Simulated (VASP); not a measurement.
All values below come from PBEsol GGA, VASP's PBE PAW potentials (set 64) (plane waves; VASP).

VASP input:

**INCAR**
```
# general
SYSTEM =Mn
PREC   =Accurate
ENCUT  =400
LREAL  =.FALSE.
LASPH  =.TRUE.   # aspherical one-centre terms
ICHARG =11

# electronic loop
EDIFF  =1E-7   # SCF stop (eV)
NELM   =100   # most electronic steps
ALGO   =Normal   # blocked Davidson
LMAXMIX=4   # l cut-off of mixed one-centre charges

# smearing
ISMEAR =0
SIGMA  =0.05

# functional
GGA    =PS

# output
LWAVE  =.FALSE.
LCHARG =.FALSE.
LORBIT =11   # lm-projected
```

**KPOINTS**
```
k-points along high-symmetry lines
15
Line-mode
Reciprocal
  0.000000   0.000000   0.000000 ! GAMMA
  0.500000   0.000000   0.500000 ! X

  0.500000   0.000000   0.500000 ! X
  0.625000   0.250000   0.625000 ! U

  0.375000   0.375000   0.750000 ! K
  0.000000   0.000000   0.000000 ! GAMMA

  0.000000   0.000000   0.000000 ! GAMMA
  0.500000   0.500000   0.500000 ! L

  0.500000   0.500000   0.500000 ! L
  0.500000   0.250000   0.750000 ! W

  0.500000   0.250000   0.750000 ! W
  0.500000   0.000000   0.500000 ! X
```

POSCAR:
```
Mn
1
    0.0000000000     1.7268455817     1.7268455817
    1.7268455817    -0.0000000000     1.7268455817
    1.7268455817     1.7268455817    -0.0000000000
Mn
1
Direct
  0.0000000000   0.0000000000   0.0000000000
```

POTCAR, in this order: Mn_pv (PBE.64 set). Program: vasp_std. Read from the step before: CHGCAR.

The resulting files:

File OSZICAR:
```
       N       E                     dE             d eps       ncg     rms          rms(c)
DAV:   1     0.596069402944E+02    0.59607E+02   -0.72167E+03  1842   0.144E+03
DAV:   2    -0.934172539936E+01   -0.68949E+02   -0.66299E+02  1816   0.308E+02
DAV:   3    -0.103241943393E+02   -0.98247E+00   -0.97242E+00  1942   0.451E+01
DAV:   4    -0.103311604037E+02   -0.69661E-02   -0.69658E-02  1906   0.365E+00
DAV:   5    -0.103312744404E+02   -0.11404E-03   -0.11403E-03  1918   0.468E-01
DAV:   6    -0.103312769976E+02   -0.25571E-05   -0.25577E-05  1930   0.670E-02
DAV:   7    -0.103312770622E+02   -0.64649E-07   -0.65392E-07  1868   0.105E-02
   1 F= -.10331277E+02 E0= -.10329973E+02  d E =-.260792E-02
```

OUTCAR:
```
 val. band max:       11.3434617750   @ k =   0.0714   0.0000   0.0714

 cond. band min:      11.3773868640   @ k =   0.2411   0.2411   0.4821



 k-point     1 :       0.0000    0.0000    0.0000
  band No.  band energies     occupation
      1     -36.5256      2.00000
      2     -36.5256      2.00000
      3     -36.5256      2.00000
      4       2.4245      2.00000
      5       9.7252      2.00000
      6       9.7252      2.00000
      7       9.7252      2.00000
      8      11.5074      0.00023
      9      11.5074      0.00023
     10      32.6337      0.00000

 k-point     2 :       0.0357    0.0000    0.0357
  band No.  band energies     occupation
      1     -36.5372      2.00000
      2     -36.5297      2.00000
      3     -36.5297      2.00000
      4       2.4997      2.00000
      5       9.6806      2.00000
      6       9.7553      2.00000
      7       9.7553      2.00000
      8      11.4655      0.01261
      9      11.5215      0.00004
     10      32.6539      0.00000

 k-point     3 :       0.0714    0.0000    0.0714
  band No.  band energies     occupation
      1     -36.5702      2.00000
      2     -36.5413      2.00000
      3     -36.5413      2.00000
      4       2.7227      2.00000
      5       9.5507      2.00000
      6       9.8461      2.00000
      7       9.8461      2.00000
      8      11.3435      1.66100
      9      11.5637      0.00000
     10      32.7115      0.00000

 k-point     4 :       0.1071    0.0000    0.1071
  band No.  band energies     occupation
      1     -36.6228      2.00000
      2     -36.5600      2.00000
      3     -36.5600      2.00000
      4       3.0845      2.00000
      5       9.3460      2.00000
      6       9.9959      2.00000
      7       9.9959      2.00000
      8      11.1531      2.00000
      9      11.6321      0.00000
     10      32.7987      0.00000

 k-point     5 :       0.1429    0.0000    0.1429
  band No.  band energies     occupation
...
```

The density is held fixed in this step, so its total energy and stress have no physical meaning.

The structure was generated: Mn was put into the fcc type (Fm-3m), which need not be its known phase. It was relaxed first, which changed the volume by -10 %. The run is not spin-polarised, so no magnetic state was tried.
